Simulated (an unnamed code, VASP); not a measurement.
**Pd (dimer Pd chain): VASP beside the unnamed code**

One calculation is typed for both programs; each brings its own data sets. How far apart do they land? Of the first pair: The structure shown is the start of the unnamed-code relaxation below; VASP solves that cell, so the two are compared at the walk's first step.

Method: plane waves, with VASP 6.6.1 beside it; r2SCAN, in the unnamed code.

### 1. Starting point

The cell holds 2 atoms: 2 Pd. Cell: a = 7.500 Å, b = 7.500 Å, c = 5.282 Å, α = 90.0°, β = 90.0°, γ = 90.0°. Vacuum lies along a and b. The structure's axis is c.

### 2. The unnamed code: relaxation, r2SCAN

The unnamed code runs on its default PAW (the set named soft_2) files.

The two programs are compared at the cell with which this relaxation starts, whose forces are those of its first step.

input.yaml reads:

```yaml
crystal:
  lattice:
    - [7.5, 0.0, 0.0]
    - [0.0, 7.5, 0.0]
    - [0.0, 0.0, 5.282]
  atoms:
    - { symbol: Pd, position: [0.5, 0.5, 0.0], spin: 0.6 }
    - { symbol: Pd, position: [0.5, 0.5, 0.45], spin: 0.6 }
magnetization:
  spin_polarized: true
kpoints:
  mp_grid: { grid: [1, 1, 16] }
scf:
  occupations: { method: fermi_dirac, width: 0.05 }
hamiltonian:
  xc: r2scan
relax:
  cell: { fix: [a, b, alpha, beta, gamma] }
  max_steps: 60
```

On the command line:

```bash
$ dft run input.yaml --threads 4 --pin off --max-ram 8192MiB --backend cpu --events-out ev --progress --plain --runs-dir out
```

Numbers of over 12 decimals in the logs are rounded to 6 here.

Output:

```text
Engine: dft, aarch64-unknown-linux-gnu
Pseudopotentials: kind: paw
Pseudopotential: Pd, paw, valence charge 18, recommended cutoff 500 eV (meta_gga), Pd.paw
Functional definition: r2SCAN
  parameter k0 = 0.174
  parameter k1 = 0.065
  parameter a1 = 4.9479
  exchange = r2scan_x(k0 = k0, k1 = k1, a1 = a1)
  correlation = r2scan_c
Crystal: 2 atoms, lattice volume = 297.113 Å³
Basis set: ecut = 500 eV, 7499 PW (Γ), exchange–correlation on 240×240×160 points (64 copies of the dense FFT grid, shifted against one another)
Bands: 23, of which v1, the nominal top of the filled ones, is band 18 counted from 1 (17 counted from 0)
Symmetry: 16 space group operations
Space group: P4/mmm (ITA 123), of the structure as read, at distance tolerance 6.7e-5 Å
Magnetic group: BNS 123.339 (UNI 999), of the structure as read, at distance tolerance 6.7e-5 Å
k-points: 9 of 16
Non-local potential: Pd, projectors of the file, l = 0: 2, l = 1: 2, l = 2: 2, l = 3: 1
PAW form: soft (Blöchl's): semilocal exchange-correlation on the pseudo side does not see the compensation charge
PAW frozen core: Pd, regenerated for the run's functional (the file was generated under x = pbe(κ = 0.804, μ = 0.219515), c = pbe(β = 0.066725))
PAW one-centre angular grid: Pd, 590 points (default); XC on 160 Gauss nodes
Initial density: superposition of atomic densities (neutral atoms: chi_scale 0, normalization atom)
Starting moments: Σ|m| = 1.2 μB on 2 of 2 sites
Initial wavefunctions: pseudopotential atomic-orbital guess
Functional: x = r2scan, c = r2scan; τ floored in thin density (d = 2e-4 eV/Å³)
SCF iter   1: F=—  HF=-13966.452099 eV  |F-HF|=—  |Δ(HF+E_count)|=         —  Δρ=2.54e-2 (↑1.82e-2 ↓2.54e-2)  dr2=6.53e0  dr2_τ=4.66e-2  dr2_m=1.21e-1  M=1.420 μB ∫|m|=1.433 μB  β_m=1.00  ethr=3.10e-3  ⟨swp⟩=5.7  Hψ=1968  notcnv=0
preconditioner: auto → LDOS  [metal: Δε(μ)=0.027 eV  Ē_g=3.983 eV  σ=0.050 eV  W_gap=0.13  n_scr=38 (ndim 8)  ℏωp=9.6 eV  f_vac=0.749  D(μ)=6.17/eV (n_scr^D=38)]
spin=Collinear: LDOS preconditioning applied to the charge; magnetization (m = ρ↑ − ρ↓) channel mixes plain (no charge-response kernel on spin).
SCF iter   2: F=—  HF=-13965.753300 eV  |F-HF|=—  |Δ(HF+E_count)|=   6.99e-1  Δρ=1.66e-2 (↑8.75e-3 ↓1.66e-2)  dr2=2.35e0  dr2_τ=1.53e-2  dr2_m=4.92e-2  M=1.835 μB ∫|m|=1.837 μB  β_m=1.00  ethr=3.10e-3  ⟨swp⟩=2.6  Hψ=833  notcnv=0  κ⁻¹=1.0e0(r=1)
SCF iter   3: F=—  HF=-13965.327730 eV  |F-HF|=—  |Δ(HF+E_count)|=   4.26e-1  Δρ=5.97e-3 (↑5.97e-3 ↓3.65e-3)  dr2=2.42e-1  dr2_τ=8.62e-3  dr2_m=1.67e-2  M=1.622 μB ∫|m|=1.631 μB  β_m=0.30  ethr=3.10e-3  ⟨swp⟩=2.6  Hψ=675  notcnv=0  κ⁻¹=1.5e-2(r=2)
SCF iter   4: F=—  HF=-13965.361889 eV  |F-HF|=—  |Δ(HF+E_count)|=   3.42e-2  Δρ=3.62e-3 (↑3.10e-3 ↓3.62e-3)  dr2=2.76e-2  dr2_τ=2.23e-3  dr2_m=2.25e-2  M=1.528 μB ∫|m|=1.538 μB  β_m=0.30  ethr=6.72e-4  ⟨swp⟩=2.8  Hψ=650  notcnv=0  κ⁻¹=2.4e-3(r=3)
SCF iter   5: F=—  HF=-13965.422738 eV  |F-HF|=—  |Δ(HF+E_count)|=   6.08e-2  Δρ=2.31e-3 (↑2.31e-3 ↓2.09e-3)  dr2=4.65e-3  dr2_τ=2.85e-4  dr2_m=1.17e-2  M=1.530 μB ∫|m|=1.541 μB  β_m=0.30  ethr=7.66e-5  ⟨swp⟩=2.2  Hψ=687  notcnv=0  κ⁻¹=1.4e-4(r=4)
SCF iter   6: F=—  HF=-13965.441409 eV  |F-HF|=—  |Δ(HF+E_count)|=   1.87e-2  Δρ=2.25e-3 (↑1.51e-3 ↓2.25e-3)  dr2=2.80e-3  dr2_τ=1.99e-4  dr2_m=9.46e-3  M=1.495 μB ∫|m|=1.507 μB  β_m=0.30  ethr=1.29e-5  ⟨swp⟩=3.4  Hψ=772  notcnv=0  κ⁻¹=8.4e-6(r=5)
SCF iter   7: F=—  HF=-13965.446636 eV  |F-HF|=—  |Δ(HF+E_count)|=   5.23e-3  Δρ=1.53e-3 (↑1.15e-3 ↓1.53e-3)  dr2=7.54e-4  dr2_τ=5.95e-5  dr2_m=4.83e-3  M=1.498 μB ∫|m|=1.511 μB  β_m=0.30  ethr=7.77e-6  ⟨swp⟩=2.0  Hψ=544  notcnv=0  κ⁻¹=8.4e-6(r=6)
SCF iter   8: F=—  HF=-13965.449983 eV  |F-HF|=—  |Δ(HF+E_count)|=   3.35e-3  Δρ=1.13e-3 (↑8.69e-4 ↓1.13e-3)  dr2=2.98e-4  dr2_τ=3.44e-5  dr2_m=2.69e-3  M=1.497 μB ∫|m|=1.510 μB  β_m=1.20  ethr=2.10e-6  ⟨swp⟩=2.2  Hψ=608  notcnv=0
Mixer restart at iter 8: flushing history
spin-set hold released at iteration 8 (site moments contracting): the magnetisation degrees of freedom join the quasi-Newton model from the next iteration; the mixer history was flushed
SCF iter   9: F=—  HF=-13965.453310 eV  |F-HF|=—  |Δ(HF+E_count)|=   3.33e-3  Δρ=4.47e-4 (↑2.10e-4 ↓4.47e-4)  dr2=1.17e-3  dr2_τ=1.90e-5  dr2_m=5.33e-5  M=1.484 μB ∫|m|=1.501 μB  β_m=1.20  ethr=8.28e-7  ⟨swp⟩=2.2  Hψ=832  notcnv=0  κ⁻¹=1.0e0(r=1)
[...]
Crystal: 2 atoms, lattice volume = 271.730 Å³
[...]
preconditioner: auto → LDOS  [metal: Δε(μ)=0.073 eV  Ē_g=5.337 eV  σ=0.050 eV  W_gap=0.34  n_scr=38 (ndim 8)  ℏωp=10.1 eV  f_vac=0.725  D(μ)=2.45/eV (n_scr^D=8)]
spin=Collinear: LDOS preconditioning applied to the charge; magnetization (m = ρ↑ − ρ↓) channel mixes plain (no charge-response kernel on spin).
[...]
SCF 5 converged in 7 iterations: F = -13965.918279 eV  dr2 = 1.30e-8
relax step   5: F+E_penalty+E_count = -13965.91827860 eV  Δ(F+E_penalty+E_count) = -2.482e-4 eV  max|allowed force component| = 5.609e-4 eV/Å  Δτ_max = 0.0015 Å  P = -0.085 GPa  Ω = 271.730 Å³  energy of the carried Pulay correction = +4.947e-3 eV  fix = [a, b, alpha, beta, gamma]  reactions: a -0.125, b -0.125 GPa  (7 SCF iters, dr2 threshold 1.12e-7 eV, accepted)
Basis set: ecut = 500 eV, 6913 PW (Γ), exchange–correlation on 240×240×144 points (64 copies of the dense FFT grid, shifted against one another)
Initial wavefunctions: pseudopotential atomic-orbital guess (no wavefunctions were taken with the density)
[...]
SCF iter   1: F=—  HF=-13965.913927 eV  |F-HF|=—  |Δ(HF+E_count)|=         —  Δρ=1.01e-4 (↑1.01e-4 ↓7.98e-5)  dr2=1.06e-5  dr2_τ=2.40e-5  dr2_m=4.71e-7  M=1.509 μB ∫|m|=1.513 μB  β_m=1.20  ethr=1.84e-7  ⟨swp⟩=3.1  Hψ=3079  notcnv=0
preconditioner: auto → LDOS  [metal: Δε(μ)=0.071 eV  Ē_g=5.340 eV  σ=0.050 eV  W_gap=0.33  n_scr=38 (ndim 8)  ℏωp=10.1 eV  f_vac=0.725  D(μ)=2.45/eV (n_scr^D=8)]
spin=Collinear: LDOS preconditioning applied to the charge; magnetization (m = ρ↑ − ρ↓) channel mixes plain (no charge-response kernel on spin).
SCF iter   2: F=—  HF=-13965.913947 eV  |F-HF|=—  |Δ(HF+E_count)|=   2.03e-5  Δρ=6.30e-5 (↑6.05e-5 ↓6.30e-5)  dr2=5.37e-6  dr2_τ=1.69e-6  dr2_m=1.20e-8  M=1.509 μB ∫|m|=1.514 μB  β_m=1.20  ethr=2.96e-8  ⟨swp⟩=2.3  Hψ=721  notcnv=0  κ⁻¹=1.0e0(r=1)
SCF iter   3: F=—  HF=-13965.913951 eV  |F-HF|=—  |Δ(HF+E_count)|=   4.47e-6  Δρ=3.68e-5 (↑3.68e-5 ↓3.47e-5)  dr2=1.91e-6  dr2_τ=6.18e-7  dr2_m=8.04e-9  M=1.509 μB ∫|m|=1.514 μB  β_m=1.20  ethr=1.49e-8  ⟨swp⟩=1.0  Hψ=414  notcnv=0  κ⁻¹=5.4e-2(r=2)
SCF iter   4: F=—  HF=-13965.914065 eV  |F-HF|=—  |Δ(HF+E_count)|=   1.14e-4  Δρ=5.48e-6 (↑4.56e-6 ↓5.48e-6)  dr2=8.10e-8  dr2_τ=1.37e-8  dr2_m=5.56e-9  M=1.509 μB ∫|m|=1.513 μB  β_m=1.20  ethr=5.31e-9  ⟨swp⟩=2.0  Hψ=684  notcnv=0  κ⁻¹=4.7e-3(r=3)
SCF iter   5: F=—  HF=-13965.914065 eV  |F-HF|=—  |Δ(HF+E_count)|=   4.62e-8  Δρ=2.91e-6 (↑2.91e-6 ↓2.83e-6)  dr2=2.46e-8  dr2_τ=3.57e-9  dr2_m=9.46e-10  M=1.509 μB ∫|m|=1.513 μB  β_m=1.20  ethr=2.25e-10  ⟨swp⟩=2.2  Hψ=605  notcnv=0  κ⁻¹=1.3e-3(r=4)
SCF iter   6: F=—  HF=-13965.914065 eV  |F-HF|=—  |Δ(HF+E_count)|=   1.15e-9  Δρ=1.64e-6 (↑1.55e-6 ↓1.64e-6)  dr2=7.62e-9  dr2_τ=1.35e-9  dr2_m=5.32e-11  M=1.509 μB ∫|m|=1.513 μB  β_m=1.20  ethr=6.83e-11  ⟨swp⟩=2.5  Hψ=681  notcnv=0  κ⁻¹=1.4e-4(r=5)
SCF iter   7: F=—  HF=-13965.914065 eV  |F-HF|=—  |Δ(HF+E_count)|=   1.37e-8  Δρ=3.13e-7 (↑3.06e-7 ↓3.13e-7)  dr2=6.90e-10  dr2_τ=2.98e-11  dr2_m=2.49e-11  M=1.509 μB ∫|m|=1.513 μB  β_m=1.20  ethr=2.12e-11  ⟨swp⟩=2.0  Hψ=720  notcnv=0  κ⁻¹=1.3e-5(r=6)
SCF iter   8: F=—  HF=-13965.914065 eV  |F-HF|=—  |Δ(HF+E_count)|=   1.43e-9  Δρ=1.70e-7 (↑1.48e-7 ↓1.70e-7)  dr2=2.27e-10  dr2_τ=3.78e-12  dr2_m=7.34e-12  M=1.509 μB ∫|m|=1.513 μB  β_m=1.20  ethr=1.92e-12  ⟨swp⟩=2.2  Hψ=701  notcnv=0  κ⁻¹=3.6e-6(r=7)
SCF iter   9: F=—  HF=-13965.914065 eV  |F-HF|=—  |Δ(HF+E_count)|=  8.73e-11  Δρ=9.28e-8 (↑9.28e-8 ↓6.38e-8)  dr2=2.26e-11  dr2_τ=1.45e-12  dr2_m=1.44e-12  M=1.509 μB ∫|m|=1.513 μB  β_m=1.20  ethr=1.00e-12  ⟨swp⟩=2.5  Hψ=740  notcnv=0  κ⁻¹=6.5e-7(r=8)
SCF iter  10: F=-13965.914065 eV  HF=-13965.914065 eV  |F-HF|=5.97e-10  |Δ(HF+E_count)|=  2.66e-10  Δρ=5.90e-8 (↑5.90e-8 ↓3.89e-8)  dr2=7.70e-12  dr2_τ=4.95e-13  dr2_m=7.73e-13  M=1.509 μB ∫|m|=1.513 μB  ethr=1.00e-12  ⟨swp⟩=6.7  Hψ=1873  notcnv=0
SCF 6 converged in 10 iterations: F = -13965.914065 eV  dr2 = 7.70e-12
relax step   6: F+E_penalty+E_count = -13965.91406506 eV  Δ(F+E_penalty+E_count) = +4.214e-3 eV  max|allowed force component| = 5.467e-4 eV/Å  Δτ_max = 0.0000 Å  P = -0.095 GPa  Ω = 271.730 Å³  fix = [a, b, alpha, beta, gamma]  reactions: a -0.134, b -0.134 GPa  stress off target by 1.72e-2 GPa on what of the cell is left free  SCF on the basis re-selected at this cell (its energy is not comparable with the rows above)  (10 SCF iters)
basis re-selected at this cell: Δ(F+E_penalty+E_count) = +4.214e-3 eV, ΔP = -0.010 GPa vs the last step (what re-selecting the basis moved, of the pressure what is left beyond the Pulay correction that the steps carried, after the strain that the cell walked since its last selection, with what the two solves' SCF thresholds leave and, on support functions, any second-order correction that the steps lacked; it is no measure of the basis error at this ecutwfc). The dense FFT grid was sized anew with the basis: this SCF ran on 60×60×36 points, the steps before it on 60×60×40, so part of this shift can come from that change (see relax.cell in the input reference). [rest of the remark cut]
SCF converged after 10 iterations
Stability not checked: this state was not tested for a lower state beside it, because the mixer in use, unlike msr1, does not test its closes by its own steps (another_mixer; see scf.mixing.algorithm and scf.lower_state_search)
Magnetization: 1.5088 μB (18.7544 up, 17.2456 down)
Absolute magnetization: 1.5130 μB (∫|ρ↑−ρ↓|, with the PAW one-centre terms)
Spin contamination: 0.0047 ħ² per cell (⟨S²⟩ above its minimum at these occupations)
Per-site moments (μB) at R_I (Å): [(0.637905, 0.996327), (0.637905, 0.996327)]
Free energy (F): -13965.914065 eV
Harris-Foulkes:  -13965.914065 eV  (|F-HF|=5.97e-10)
Internal energy: -13965.893375 eV  (E = F + TS)
E sigma→0 (E₀):  -13965.903720 eV
Entropy (-TS):   -0.020690 eV (-10.345 meV/atom)
Fermi energy:    -2.604290 eV
--- Per-component energies (eV) ---
  E_band       = -1075.949065
  E_kinetic    = 1033.036592
  E_local      = -11460.113812  (includes V_loc(G=0)·N_el)
  E_nonlocal   = 440.906230
  E_hartree    = 5017.548335
  E_xc         = -314.151819
  E_vxc        = -457.149066  (∫ρ·V_xc dr)
  E_paw        = -7548.704979  (= ΣΔE_a)
  E_vpaw       = -702.717164  (= ΣTr[D̂ρ^β])
  E_aug_tail   = 0.000219  (compensation charges beyond the density's cutoff)
  E_vtau       = 34.991158  (kinetic-family band-sum trace: ∫τ·v_τ [+ j·A + Jᵃ·Aᵃ] dr)
  E_ewald      = -1133.509968
  E_core_change = -0.904173  (= ΣΔE_core)
  E_smearing   = -0.020690  (= −TS)
  E_closure    = -0.000000  (closes the sum)
  Σ components = -13965.914065   (vs F -13965.914065, Δ=0.00e0)
--- Forces (eV/Å), atoms counted from 1 ---
  atom   1  Pd     0.00000000    -0.00000000    -0.00054669
  atom   2  Pd    -0.00000000     0.00000000     0.00054669
  max |Σ_I F_I| component: 1.70e-28 eV/Å
--- Stress (GPa, compression-positive) ---
       -0.134194       0.000000       0.000000
        0.000000      -0.134194       0.000000
        0.000000       0.000000      -0.017195
  P = ⅓ Tr σ = -0.0952 GPa (-0.952 kbar)
--- Relaxed structure (5 steps of the walk, 5 accepted, 1 SCFs on fresh bases) ---
  F+E_penalty+E_count = -13965.91406506 eV   max|allowed force component| = 5.467e-4 eV/Å   (the final SCF, on the basis selected at the relaxed cell)
  cell:  # Å, volume = 271.7295 Å³
    - [7.5, 0.0, 0.0]
    - [0.0, 7.5, 0.0]
    - [0.0, 0.0, 4.830747]
  atoms:
    - { symbol: Pd, position: [0.5, 0.5, -0.024996] }
    - { symbol: Pd, position: [0.5, 0.5, 0.474996] }
```

Wall time 75 s (4 threads of Arm Neoverse N1, shared host).

[end of part 1 of 2]

[Lines on the potential files, build, host, timing and source positions are cut from VASP's logs without a mark.]

[Logs are printed without paths, hosts, clocks, repeated set-up lines and the standing remarks that a program may print on its own settings, such as how far it seeks lower states.]

[Hosts, paths, dates, database ids (printed as entryN), source tags and the programs' standing remarks are cut or masked in the printed files.]

[VASP runs that did not converge can be left out without a line of their own.]
